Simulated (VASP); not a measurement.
Given:

```
Mg2Sn
1.0
    0.00000     3.43842     3.43842
    3.43842     0.00000     3.43842
    3.43842     3.43842     0.00000
Mg Sn
2 1
Cartesian
  1.71921   1.71921   1.71921
  5.15763   5.15763   5.15763
  0.00000   0.00000   0.00000
```

Computed with MS2 meta-GGA, VASP's PBE PAW potentials (set 64) (plane waves; VASP). Settings: 520 eV cut-off, 8×8×8 Γ-centred mesh, first-order Methfessel-Paxton smearing of 0.10 eV, potentials Mg Sn_d.

Give the stress tensor in GPa (positive for a compressed cell).

```
-2.32   0.00   0.00
 0.00  -2.32   0.00
 0.00   0.00  -2.32
```
The pressure is its mean diagonal, -2.32 GPa.

The compound is Mg2Sn in the antifluorite structure. This cell is one point of a volume scan, at 1.06 of the reference volume.
